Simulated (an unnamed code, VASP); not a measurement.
# ReS2 (1H ReS2 monolayer): VASP beside the unnamed code

Wanted: the spread between two codes on one cell, functional and k mesh. The cell is taken from a series of runs on this material, whose earlier steps may have relaxed, scaled, displaced or heated it; both programs get it as it stands.

Calculated with the unnamed code; plane waves, with VASP 6.6.1 beside it; PBEsol.

## (1) Set-up

The cell holds 3 atoms: 1 Re and 2 S. Cell: a = 3.267 Å, b = 3.267 Å, c = 30.000 Å, α = 90.0°, β = 90.0°, γ = 120.0°. It derives from ReS2. Vacuum lies along c.

## (2) VASP: zone-centre phonons, PBEsol

Second derivatives magnify differences that forces hide, and they need a tight electronic threshold.

Lines of VASP's logs that name or quote its potential files are left out.

The input, INCAR:

```
SYSTEM = ReS2
PREC = Accurate
ENCUT = 600
EDIFF = 1E-08
NELM = 120
ISMEAR = 1
SIGMA = 0.2
LREAL = .FALSE.
ALGO = Normal
GGA = PS
NBANDS = 15
LASPH = .TRUE.
LORBIT = 11
LWAVE = .FALSE.
LCHARG = .FALSE.
ISIF = 2
IBRION = 8
GGA_COMPAT = .FALSE.
NELMDL = -8
KPAR = 2
```

The input, POSCAR:

```
ReS2
1.0
    3.2670926648      0.0000000000      0.0000000000
   -1.6335463324      2.8293852443      0.0000000000
    0.0000000000      0.0000000000     29.9999998760
Re S
1 2
Direct
    0.0000000000      0.0000000000      0.2683333344
    0.3333333333      0.6666666667      0.3163773003
    0.3333333333      0.6666666667      0.2202893684
```

The input, KPOINTS:

```
Automatic mesh
0
Gamma
6 6 1
0 0 0
```

Potentials, in the order of the species: Re and S (PBE family, release 64).

Run with:

```
$ mpirun -np 2 vasp_std
```

Numbers of over 12 decimals in the logs are rounded to 6 here.

Log:

```text
[banner, memory and clock lines left out]
running    2 mpi-ranks, on    1 nodes
 distrk:  each k-point on    1 cores,    2 groups
 distr:  one band on    1 cores,    1 groups

 POSCAR found type information on POSCAR ReS
 POSCAR found :  2 types and       3 ions
|                                                                             |
|               ----> ADVICE to this user running VASP <----                  |
|                                                                             |
|     You enforced a specific xc type in the INCAR file but a different       |
|     [... a line on the potential file left out ...]
|     I HOPE YOU KNOW WHAT YOU ARE DOING!                                     |
|                                                                             |

 LDA part: xc-table for (Slater+PW92), standard interpolation
 POSCAR, INCAR and KPOINTS ok, starting setup
 FFT: planning ... GRIDC
 FFT: planning ... GRID_SOFT
 FFT: planning ... GRID
 WAVECAR not read
 entering main loop
       N       E                     dE             d eps       ncg     rms          rms(c)
DAV:   1     0.123718056787E+03    0.12372E+03   -0.65657E+03   308   0.991E+02
DAV:   2    -0.125819919929E+02   -0.13630E+03   -0.13144E+03   404   0.183E+02
DAV:   3    -0.238376123731E+02   -0.11256E+02   -0.11014E+02   365   0.703E+01
DAV:   4    -0.240849947155E+02   -0.24738E+00   -0.24648E+00   352   0.111E+01
DAV:   5    -0.240924503801E+02   -0.74557E-02   -0.74389E-02   296   0.188E+00
DAV:   6    -0.240930979881E+02   -0.64761E-03   -0.64901E-03   374   0.108E+00
DAV:   7    -0.240931023766E+02   -0.43885E-05   -0.43886E-05   298   0.485E-02
DAV:   8    -0.240931032722E+02   -0.89554E-06   -0.89564E-06   374   0.302E-02    0.362E+01
DAV:   9    -0.232752999855E+02    0.81780E+00   -0.39603E+00   388   0.507E+01    0.131E+01
DAV:  10    -0.232049471081E+02    0.70353E-01   -0.19768E+00   358   0.366E+01    0.105E+01
DAV:  11    -0.229986266174E+02    0.20632E+00   -0.39724E-01   330   0.179E+01    0.130E+00
DAV:  12    -0.229992832228E+02   -0.65661E-03   -0.49045E-02   375   0.293E+00    0.298E-01
DAV:  13    -0.229981595372E+02    0.11237E-02   -0.38429E-03   329   0.136E+00    0.140E-01
DAV:  14    -0.229980773175E+02    0.82220E-04   -0.26123E-04   357   0.125E-01    0.671E-02
[...]
DAV:  24    -0.229982373218E+02   -0.13858E-05   -0.25821E-08   234   0.798E-04    0.529E-04
DAV:  25    -0.229982378157E+02   -0.49391E-06   -0.35227E-09   233   0.114E-03    0.332E-04
DAV:  26    -0.229982387401E+02   -0.92439E-06   -0.15981E-08   227   0.650E-04    0.366E-04
DAV:  27    -0.229982390493E+02   -0.30926E-06   -0.16481E-09   232   0.125E-03    0.102E-04
DAV:  28    -0.229982390906E+02   -0.41308E-07    0.81233E-10   210   0.326E-04    0.161E-04
DAV:  29    -0.229982392578E+02   -0.16714E-06   -0.35021E-10   203   0.655E-04    0.590E-05
DAV:  30    -0.229982393069E+02   -0.49146E-07    0.93769E-10   203   0.227E-04    0.104E-04
DAV:  31    -0.229982393133E+02   -0.63314E-08    0.13015E-09   224   0.411E-04
   1 F= -.22998239E+02 E0= -.22999307E+02  d E =0.320263E-02
 Linear response reoptimize wavefunctions to high precision
DAV:   1    -0.229982393212E+02   -0.78858E-08    0.13349E-09   189   0.154E-04
DAV:   2    -0.229982393210E+02    0.14643E-09    0.14783E-09   203   0.234E-04
DAV:   3    -0.229982393211E+02   -0.56389E-10    0.14916E-09   203   0.109E-04
 Linear response DOF=           4
 Linear response progress:
  Degree of freedom:   1/  4
       N       E                     dE             d eps       ncg     rms          rms(c)
RMM:   1    -0.836651641779E-01   -0.83665E-01   -0.66392E+00   609   0.164E+02
RMM:   2    -0.154295793871E+00   -0.70631E-01   -0.82911E-02  1254   0.244E+00    0.273E-01
RMM:   3    -0.154691498851E+00   -0.39570E-03   -0.22684E-03  1368   0.298E-01    0.166E-01
RMM:   4    -0.155050081612E+00   -0.35858E-03   -0.47570E-04  1384   0.188E-01    0.138E-02
RMM:   5    -0.155081786711E+00   -0.31705E-04   -0.22045E-05  1475   0.352E-02    0.793E-03
RMM:   6    -0.155095692271E+00   -0.13906E-04   -0.44666E-06  1335   0.236E-02    0.115E-03
RMM:   7    -0.155093719382E+00    0.19729E-05   -0.42402E-07  1483   0.433E-03    0.612E-04
RMM:   8    -0.155092069675E+00    0.16497E-05   -0.31984E-08  1457   0.146E-03    0.291E-04
RMM:   9    -0.155091311142E+00    0.75853E-06   -0.18368E-07  1489   0.810E-04    0.968E-05
RMM:  10    -0.155091206847E+00    0.10430E-06    0.79072E-08  1497   0.602E-04    0.417E-05
RMM:  11    -0.155091152637E+00    0.54210E-07   -0.68466E-08  1540   0.533E-04    0.787E-06
RMM:  12    -0.155091185143E+00   -0.32506E-07   -0.10034E-07  1532   0.505E-04    0.477E-06
RMM:  13    -0.155091201539E+00   -0.16396E-07   -0.11593E-07  1559   0.498E-04    0.239E-06
RMM:  14    -0.155091209247E+00   -0.77081E-08   -0.22744E-08  1547   0.498E-04    0.233E-06
 first order change of Fermi-energy   0.55116E-05
 force on displaced ion       1 direction 1 : -20.611   0.001   0.000
 Linear response progress:
  Degree of freedom:   2/  4
       N       E                     dE             d eps       ncg     rms          rms(c)
RMM:   1    -0.151269448431E+00   -0.15127E+00   -0.73476E+00   228   0.154E+02
RMM:   2    -0.204078788700E+00   -0.52809E-01   -0.67363E-02   379   0.260E+00    0.254E-01
RMM:   3    -0.203985085811E+00    0.93703E-04   -0.28075E-03   449   0.412E-01    0.138E-01
RMM:   4    -0.204257193855E+00   -0.27211E-03   -0.37468E-04   464   0.207E-01    0.351E-02
RMM:   5    -0.204462154669E+00   -0.20496E-03   -0.20152E-05   515   0.538E-02    0.123E-02
RMM:   6    -0.204492699516E+00   -0.30545E-04   -0.69241E-06   434   0.305E-02    0.485E-03
RMM:   7    -0.204515572608E+00   -0.22873E-04    0.22434E-06   511   0.120E-02    0.353E-03
RMM:   8    -0.204510748642E+00    0.48240E-05   -0.44391E-07   465   0.560E-03    0.173E-03
RMM:   9    -0.204510765220E+00   -0.16578E-07    0.25093E-07   488   0.201E-03    0.333E-04
RMM:  10    -0.204511806243E+00   -0.10410E-05   -0.34269E-07   473   0.123E-03    0.172E-04
RMM:  11    -0.204511045301E+00    0.76094E-06    0.65083E-07   482   0.115E-03    0.101E-04
RMM:  12    -0.204511205416E+00   -0.16011E-06    0.55234E-07   496   0.758E-04    0.102E-04
RMM:  13    -0.204511125082E+00    0.80334E-07    0.40813E-06   506   0.767E-04    0.571E-05
RMM:  14    -0.204511269092E+00   -0.14401E-06    0.54881E-06   500   0.709E-04    0.131E-05
[...]
RMM:  22    -0.204511331013E+00   -0.24316E-07    0.11842E-06   514   0.602E-04    0.202E-06
RMM:  23    -0.204511300051E+00    0.30962E-07    0.25534E-07   501   0.602E-04    0.585E-06
RMM:  24    -0.204511338039E+00   -0.37988E-07    0.10274E-06   419   0.602E-04    0.718E-06
RMM:  25    -0.204511295345E+00    0.42694E-07    0.64016E-07   402   0.603E-04    0.747E-06
RMM:  26    -0.204511338522E+00   -0.43177E-07    0.37072E-07   400   0.603E-04    0.975E-06
RMM:  27    -0.204511299518E+00    0.39004E-07    0.66804E-07   395   0.602E-04    0.915E-06
RMM:  28    -0.204511332826E+00   -0.33308E-07    0.19804E-07   393   0.602E-04    0.940E-06
RMM:  29    -0.204511294674E+00    0.38152E-07    0.65056E-07   407   0.601E-04    0.101E-05
 first order change of Fermi-energy  -0.92673E-03
 force on displaced ion       1 direction 3 :   0.000  -0.000 -24.576
 Linear response progress:
  Degree of freedom:   3/  4
       N       E                     dE             d eps       ncg     rms          rms(c)
RMM:   1    -0.977728812304E-01   -0.97773E-01   -0.37748E-02   950   0.832E+00
RMM:   2    -0.928292839256E-01    0.49436E-02   -0.17136E-02  1106   0.196E+00    0.220E-01
RMM:   3    -0.937596544057E-01   -0.93037E-03   -0.75052E-03  1298   0.559E-01    0.113E-01
RMM:   4    -0.940887309887E-01   -0.32908E-03   -0.27984E-04  1121   0.170E-01    0.544E-02
RMM:   5    -0.944367856073E-01   -0.34805E-03   -0.12779E-04  1165   0.730E-02    0.105E-02
RMM:   6    -0.943973955106E-01    0.39390E-04    0.24175E-05  1221   0.264E-02    0.784E-03
RMM:   7    -0.943477416817E-01    0.49654E-04    0.17448E-06  1189   0.128E-02    0.170E-03
RMM:   8    -0.943364656434E-01    0.11276E-04    0.47597E-06  1343   0.443E-03    0.989E-04
RMM:   9    -0.943378679236E-01   -0.14023E-05    0.21489E-07  1253   0.157E-03    0.585E-04
RMM:  10    -0.943426519343E-01   -0.47840E-05   -0.27546E-07  1262   0.116E-03    0.119E-04
RMM:  11    -0.943426325461E-01    0.19388E-07   -0.94098E-08  1382   0.628E-04    0.507E-05
RMM:  12    -0.943424395878E-01    0.19296E-06   -0.72701E-08  1415   0.480E-04    0.156E-05
RMM:  13    -0.943423644225E-01    0.75165E-07    0.48053E-08  1473   0.435E-04    0.550E-06
RMM:  14    -0.943424122455E-01   -0.47823E-07    0.13434E-07  1452   0.422E-04    0.255E-06
RMM:  15    -0.943424200465E-01   -0.78009E-08    0.57102E-09  1526   0.416E-04    0.117E-06
 first order change of Fermi-energy   0.22941E-05
 force on displaced ion       2 direction 1 : -10.209  -0.001   0.001
 Linear response progress:
  Degree of freedom:   4/  4
       N       E                     dE             d eps       ncg     rms          rms(c)
RMM:   1    -0.141973408595E+00   -0.14197E+00    0.38249E-02   261   0.181E+01
RMM:   2    -0.151819020036E+00   -0.98456E-02   -0.39969E-02   446   0.224E+00    0.443E-01
RMM:   3    -0.152603431753E+00   -0.78441E-03   -0.49270E-03   396   0.706E-01    0.427E-01
RMM:   4    -0.152810698678E+00   -0.20727E-03   -0.64136E-04   485   0.190E-01    0.263E-01
RMM:   5    -0.153197510167E+00   -0.38681E-03   -0.11425E-04   390   0.105E-01    0.541E-02
RMM:   6    -0.153168438661E+00    0.29072E-04   -0.16215E-05   429   0.419E-02    0.173E-02
RMM:   7    -0.153118134412E+00    0.50304E-04   -0.63776E-06   440   0.201E-02    0.268E-03
RMM:   8    -0.153101660548E+00    0.16474E-04   -0.12972E-06   459   0.738E-03    0.274E-03
RMM:   9    -0.153104674550E+00   -0.30140E-05   -0.13411E-08   465   0.311E-03    0.650E-04
RMM:  10    -0.153112299928E+00   -0.76254E-05    0.18492E-08   409   0.217E-03    0.312E-04
RMM:  11    -0.153114644540E+00   -0.23446E-05    0.72925E-08   412   0.153E-03    0.148E-04
RMM:  12    -0.153114929335E+00   -0.28479E-06    0.18479E-07   470   0.832E-04    0.118E-04
RMM:  13    -0.153116755889E+00   -0.18266E-05    0.18549E-07   508   0.697E-04    0.617E-05
RMM:  14    -0.153116718683E+00    0.37206E-07    0.19053E-07   466   0.551E-04    0.604E-05
[...]
RMM:  20    -0.153117548833E+00   -0.23459E-07   -0.47204E-07   515   0.435E-04    0.376E-06
RMM:  21    -0.153117557870E+00   -0.90365E-08    0.12049E-06   535   0.431E-04    0.315E-06
RMM:  22    -0.153117560689E+00   -0.28194E-08   -0.49743E-07   501   0.430E-04    0.230E-06
RMM:  23    -0.153117570853E+00   -0.10164E-07    0.12114E-06   524   0.429E-04    0.683E-07
RMM:  24    -0.153117572400E+00   -0.15473E-08   -0.57562E-07   487   0.428E-04    0.630E-07
RMM:  25    -0.153117575511E+00   -0.31106E-08    0.80260E-07   488   0.428E-04    0.531E-07
RMM:  26    -0.153117574291E+00    0.12195E-08   -0.75843E-07   452   0.428E-04    0.541E-07
RMM:  27    -0.153117575174E+00   -0.88275E-09    0.68515E-07   426   0.427E-04    0.618E-07
 first order change of Fermi-energy   0.48540E-01
 force on displaced ion       2 direction 3 :  -0.000   0.000 -14.835
 Linear response finished
```

Hardware: 2 MPI ranks of Intel Xeon 6975P-C (Granite Rapids), shared host.

OUTCAR, selected parts (step 2):

```text
ion  position               nearest neighbor table
   1  0.000  0.000  0.268-   2 2.37   2 2.37   2 2.37   3 2.37   3 2.37   3 2.37
   2  0.333  0.667  0.316-   1 2.37   1 2.37   1 2.37
   3  0.333  0.667  0.220-   1 2.37   1 2.37   1 2.37

  LATTYP: Found a hexagonal cell.
 ALAT       =     3.2670926648
 C/A-ratio  =     9.1824759669

 Subroutine GETGRP returns: Found 12 space group operations
 (whereof  6 operations were pure point group operations)

The static configuration has the point symmetry C_3v.
 The point group associated with its full space group is D_3h.

 Found      7 irreducible k-points:

   k-points           NKPTS =      7   k-points in BZ     NKDIM =      7   number of bands    NBANDS=     15

   dimension x,y,z NGX =    28 NGY =   28 NGZ =  240
   dimension x,y,z NGXF=    56 NGYF=   56 NGZF=  480

   ENCUT  =  600.0 eV  44.10 Ry    6.64 a.u.   6.53  6.53 59.92*2*pi/ulx,y,z

   NELECT =      19.0000    total number of electrons

 k-points in reciprocal lattice and weights: Automatic mesh
   0.00000000  0.00000000  0.00000000       0.028
   0.16666667 -0.00000000  0.00000000       0.167
   0.33333333 -0.00000000  0.00000000       0.167
   0.50000000  0.00000000  0.00000000       0.083
   0.16666667  0.16666667  0.00000000       0.167
   0.33333333  0.16666667  0.00000000       0.333
   0.33333333  0.33333333  0.00000000       0.056

 average (electrostatic) potential at core
       1 -50.1361       2 -95.2128       3 -95.2128

  Total        0.4600400      0.4600400     -0.0256063      0.0000000     -0.0000000      0.0000000
  in kB        2.6578559      2.6578559     -0.1479392      0.0000000     -0.0000000      0.0000000
  external PRESSURE =       1.7225909 kB  Pullay stress =       0.0000000 kB

  energy-cutoff  :      600.00
  volume of cell :      277.32
      direct lattice vectors                 reciprocal lattice vectors
     3.267092665  0.000000000  0.000000000     0.306082533  0.176716833  0.000000000
    -1.633546332  2.829385244  0.000000000     0.000000000  0.353433666  0.000000000
     0.000000000  0.000000000 29.999999876     0.000000000  0.000000000  0.033333333

 POSITION                                       TOTAL-FORCE (eV/Angst)
 -----------------------------------------------------------------------------------
      0.00000      0.00000      8.05000        -0.000000     -0.000000     -0.000000
     -0.00000      1.88626      9.49132         0.000000      0.000000     -0.005509
     -0.00000      1.88626      6.60868         0.000000      0.000000      0.005509
 -----------------------------------------------------------------------------------
    total drift:                                0.000000     -0.000000     -0.000016

 Eigenvectors and eigenvalues of the dynamical matrix
 ----------------------------------------------------

   1 f  =   11.510811 THz    72.324558 2PiTHz  383.959321 cm-1    47.604867 meV
             X         Y         Z           dx          dy          dz
      0.000000  0.000000  8.050000    -0.000000   -0.000000   -0.000000
     -0.000000  1.886257  9.491319     0.000000    0.000000   -0.707107
     -0.000000  1.886257  6.608681     0.000000    0.000000    0.707107

   2 f  =   11.220669 THz    70.501545 2PiTHz  374.281244 cm-1    46.404939 meV
             X         Y         Z           dx          dy          dz
      0.000000  0.000000  8.050000    -0.000000   -0.000000    0.506163
     -0.000000  1.886257  9.491319     0.000000    0.000000   -0.609836
     -0.000000  1.886257  6.608681     0.000000    0.000000   -0.609836

   3 f  =   10.276582 THz    64.569670 2PiTHz  342.789884 cm-1    42.500510 meV
             X         Y         Z           dx          dy          dz
      0.000000  0.000000  8.050000    -0.000002    0.506115    0.000000
     -0.000000  1.886257  9.491319     0.000002   -0.609856   -0.000000
     -0.000000  1.886257  6.608681     0.000002   -0.609856   -0.000000

   4 f  =   10.276582 THz    64.569670 2PiTHz  342.789884 cm-1    42.500510 meV
             X         Y         Z           dx          dy          dz
      0.000000  0.000000  8.050000     0.506115    0.000002   -0.000000
     -0.000000  1.886257  9.491319    -0.609856   -0.000002   -0.000000
     -0.000000  1.886257  6.608681    -0.609856   -0.000002   -0.000000

   5 f  =    8.778598 THz    55.157556 2PiTHz  292.822498 cm-1    36.305346 meV
             X         Y         Z           dx          dy          dz
      0.000000  0.000000  8.050000     0.000000   -0.000000   -0.000000
     -0.000000  1.886257  9.491319     0.000004   -0.707107   -0.000000
     -0.000000  1.886257  6.608681    -0.000004    0.707107   -0.000000

   6 f  =    8.778598 THz    55.157556 2PiTHz  292.822498 cm-1    36.305346 meV
             X         Y         Z           dx          dy          dz
      0.000000  0.000000  8.050000     0.000000    0.000000   -0.000000
     -0.000000  1.886257  9.491319    -0.707107   -0.000004    0.000000
     -0.000000  1.886257  6.608681     0.707107    0.000004    0.000000

   7 f/i=    0.000258 THz     0.001620 2PiTHz    0.008601 cm-1     0.001066 meV
             X         Y         Z           dx          dy          dz
      0.000000  0.000000  8.050000    -0.000000    0.000000   -0.862438
     -0.000000  1.886257  9.491319    -0.000000    0.000000   -0.357911
     -0.000000  1.886257  6.608681    -0.000000    0.000000   -0.357911

   8 f/i=    0.000333 THz     0.002090 2PiTHz    0.011096 cm-1     0.001376 meV
             X         Y         Z           dx          dy          dz
      0.000000  0.000000  8.050000    -0.859481   -0.071692    0.000000
     -0.000000  1.886257  9.491319    -0.356639   -0.029748    0.000000
     -0.000000  1.886257  6.608681    -0.356639   -0.029748    0.000000

   9 f/i=    0.000333 THz     0.002090 2PiTHz    0.011096 cm-1     0.001376 meV
             X         Y         Z           dx          dy          dz
      0.000000  0.000000  8.050000    -0.071692    0.859481    0.000000
     -0.000000  1.886257  9.491319    -0.029748    0.356639    0.000000
     -0.000000  1.886257  6.608681    -0.029748    0.356639    0.000000

 ELASTIC MODULI CONTR FROM IONIC RELAXATION (kBar)
 Direction    XX          YY          ZZ          XY          YZ          ZX
 --------------------------------------------------------------------------------
 XX        -196.9508    -98.8869   -248.6075      0.0000     -0.0000     -0.0000
 YY         -98.8869   -196.9508   -248.6075     -0.0000     -0.0000     -0.0000
 ZZ        -248.6075   -248.6075   -417.8351     -0.0000     -0.0000     -0.0000
 XY           0.0000     -0.0000     -0.0000    -49.0319     -0.0000      0.0000
 YZ          -0.0000     -0.0000     -0.0000     -0.0000   -256.1328      0.0000
 ZX          -0.0000     -0.0000     -0.0000      0.0000      0.0000   -212.9800
 --------------------------------------------------------------------------------
```

This run has no spin polarisation, so a moment on Re, if there is one, isn't seen. Its electron count is odd, so without a moment it is a metal by construction. The data set Re keeps the semicore shell frozen, which is cheaper and a little less accurate.

(Continued in part 2 of 2.)

[Lines on the potential files, build, host, timing and source positions are cut from VASP's logs without a mark.]

[Logs are printed without paths, hosts, clocks, repeated set-up lines and the standing remarks that a program may print on its own settings, such as how far it seeks lower states.]

[Hosts, paths, dates, database ids (printed as entryN), source tags and the programs' standing remarks are cut or masked in the printed files.]

[VASP runs that did not converge can be left out without a line of their own.]
